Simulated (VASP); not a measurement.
VASP runs on FePt (L1_0) share one base input (PBE GGA, plane waves, VASP's PBE PAW potentials (set 64)) and change the settings named in each case.

**POSCAR**
```
FePt
1
    2.6556720000     0.0000000000     0.0000000000
    0.0000000000     2.7381800000     0.0000000000
    0.0000000000     0.0000000000     3.6336920000
Fe Pt
1 1
Direct
  0.0000000000   0.0000000000   0.0000000000
  0.5148810000   0.5000000000   0.5000000000
```

File KPOINTS:
```
Automatic mesh
0
Gamma
12 12 9
0 0 0
```

### INCAR
```
LMAXMIX=6
SIGMA=0.1   # width (eV)
LREAL=.FALSE.   # projection in real space or not
ENCUT=400   # plane-wave cut-off (eV)
LWAVE=.FALSE.
LASPH=.TRUE.
GGA=PE   # PBE
LCHARG=.FALSE.
NELM=100
ISPIN=2
ISMEAR=1   # Methfessel-Paxton
PREC=Accurate
ISIF=2   # forces and stress, cell fixed
EDIFF=1E-6   # SCF stop (eV)
MAGMOM=3.0 0.0
SYSTEM=FePt
LORBIT=10
ALGO=Normal   # blocked Davidson
```

POTCAR, in this order: Fe Pt (PBE.64 set). Program: vasp_std.

```tsv
change	E(σ→0) (eV/atom)	pressure (GPa)	moment (μB)	−TS (eV)
base run	-7.3585	13.79	3.23	0.0000
ISMEAR = 2	-7.3585	13.80	3.23	0.0001
ISMEAR = 2, SIGMA = 0.02	-7.3585	13.96	3.25	0.0000
ISMEAR = -1, SIGMA = 0.3	-7.3354	13.45	2.93	-0.6257
ISMEAR = 0, SIGMA = 0.02	-7.3585	13.91	3.24	-0.0003
ISMEAR = -1, SIGMA = 0.02	-7.3585	13.83	3.23	-0.0019
SIGMA = 0.02	-7.3585	13.95	3.25	0.0000
ISMEAR = -5, SIGMA removed	-7.3584	13.44	3.19	0.0000
ISMEAR = -4, SIGMA removed	-7.3345	13.71	3.19	0.0000
```
 Unless said otherwise, spin-orbit coupling is left out, though it shifts the bands of the heavy elements here.

Left out are runs that ran out of time, are held back, or changed the cell or the kind of run, fixed moments of cells without a moment, rows past the twelfth, gaps on odd meshes, pressures of charged cells and columns that move by less than the noise.

The compound is FePt in the L1_0 structure. The cell was not relaxed at this level, it is distorted from the ideal structure. The spin order is the one that the start imposed; others were not tried in this run.
